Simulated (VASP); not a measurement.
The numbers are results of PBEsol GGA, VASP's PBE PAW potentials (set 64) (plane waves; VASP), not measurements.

The input files of a VASP run:

INCAR:
```
ALGO = Normal
EDIFF = 1E-7
ENCUT = 520
GGA = PS
ICHARG = 11
ISMEAR = 0
LASPH = .TRUE.
LCHARG = .FALSE.
LMAXMIX = 4
LORBIT = 11
LREAL = .FALSE.
LWAVE = .FALSE.
NELM = 100
PREC = Accurate
SIGMA = 0.05
SYSTEM = Ba3CaO4
```

KPOINTS:
```
k-points along high-symmetry lines
12
Line-mode
Reciprocal
  0.000000   0.000000   0.000000 ! GAMMA
  0.000000   0.000000  -0.500000 ! T

  0.000000   0.000000  -0.500000 ! T
 -0.328125   0.328125  -0.500000 ! H_2

 -0.343750   0.328125  -0.187500 ! H_0
  0.000000   0.500000   0.500000 ! L

  0.000000   0.500000   0.500000 ! L
  0.000000   0.000000   0.000000 ! GAMMA

  0.000000   0.000000   0.000000 ! GAMMA
 -0.335938   0.335938   0.000000 ! S_0

 -0.335938   0.328125  -0.343750 ! S_2
 -0.500000   0.000000  -1.000000 ! F

 -0.500000   0.000000  -1.000000 ! F
  0.000000   0.000000   0.000000 ! GAMMA
```

File POSCAR:
```
Ba3CaO4
1
    0.0000000000     2.6687465044     2.6687465044
    2.6687465044     0.0000000000     2.6687465044
   10.7390641007    10.7390641007    -0.0640780830
Ca O Ba
1 4 3
Direct
  0.0000000000   1.0000000000   0.0000000000
  0.5280088249   0.5280088249   0.1039933813
  0.5098529181   0.5098529181   0.3676103114
  0.4901470819   0.4901470819   0.6323896886
  0.4719911751   0.4719911751   0.8960066187
  0.0194141578   0.0194141578   0.2354393816
  0.0000000000   1.0000000000   0.5000000000
  0.9805858422   0.9805858422   0.7645606184
```

POTCAR, in this order: Ca_sv O Ba_sv (PBE.64 set). Program: vasp_std. Read from the step before: CHGCAR.

What VASP printed:

OSZICAR:
```
       N       E                     dE             d eps       ncg     rms          rms(c)
DAV:   1     0.527516176755E+03    0.52752E+03   -0.31937E+04  6384   0.159E+03
DAV:   2    -0.548255822500E+01   -0.53300E+03   -0.51749E+03  9060   0.353E+02
DAV:   3    -0.471318109994E+02   -0.41649E+02   -0.40502E+02  8398   0.962E+01
DAV:   4    -0.487112956292E+02   -0.15795E+01   -0.15753E+01 10240   0.168E+01
DAV:   5    -0.487487254444E+02   -0.37430E-01   -0.37389E-01  8468   0.234E+00
DAV:   6    -0.487497378530E+02   -0.10124E-02   -0.10119E-02  9440   0.350E-01
DAV:   7    -0.487497797667E+02   -0.41914E-04   -0.41908E-04  8820   0.588E-02
DAV:   8    -0.487497808682E+02   -0.11015E-05   -0.11014E-05  9192   0.930E-03
DAV:   9    -0.487497809136E+02   -0.45387E-07   -0.45361E-07  6302   0.172E-03
   1 F= -.48749781E+02 E0= -.48749781E+02  d E =-.121675E-17
```

### OUTCAR
```
 val. band max:        1.8317409993   @ k =   0.0000   0.5000   0.5000

 cond. band min:       3.8654201614   @ k =  -0.5000   0.0000  -1.0000



 k-point     1 :       0.0000    0.0000    0.0000
  band No.  band energies     occupation
      1     -36.3973      2.00000
      2     -23.8625      2.00000
      3     -23.7729      2.00000
      4     -23.6789      2.00000
      5     -17.7450      2.00000
      6     -17.3699      2.00000
      7     -17.3698      2.00000
      8     -13.8232      2.00000
      9     -13.6564      2.00000
     10     -13.1407      2.00000
     11     -13.0379      2.00000
     12      -8.3605      2.00000
     13      -8.3196      2.00000
     14      -8.3034      2.00000
     15      -8.3034      2.00000
     16      -8.3013      2.00000
     17      -8.2751      2.00000
     18      -8.2751      2.00000
     19      -8.2449      2.00000
     20      -8.2449      2.00000
     21      -0.2822      2.00000
     22       0.4207      2.00000
     23       0.4207      2.00000
     24       0.4220      2.00000
     25       0.6115      2.00000
     26       0.9277      2.00000
     27       0.9277      2.00000
     28       0.9565      2.00000
     29       0.9565      2.00000
     30       1.5680      2.00000
     31       1.5680      2.00000
     32       1.6617      2.00000
     33       5.3584      0.00000
     34       6.1697      0.00000
     35       6.2046      0.00000
     36       6.6684      0.00000
     37       6.8156      0.00000
     38       6.8157      0.00000

 k-point     2 :       0.0000    0.0000   -0.0455
  band No.  band energies     occupation
      1     -36.3973      2.00000
      2     -23.8625      2.00000
      3     -23.7728      2.00000
      4     -23.6789      2.00000
      5     -17.7450      2.00000
      6     -17.3699      2.00000
      7     -17.3698      2.00000
      8     -13.8254      2.00000
      9     -13.6526      2.00000
     10     -13.1459      2.00000
     11     -13.0343      2.00000
...
```

The density is held fixed in this step, so its total energy and stress have no physical meaning. Unless said otherwise, spin-orbit coupling is left out, though it shifts the bands of the heavy elements here.

The structure was generated: Ba3CaO4 was put into an ordered model structure (R-3m), which need not be its known phase. It was relaxed first.
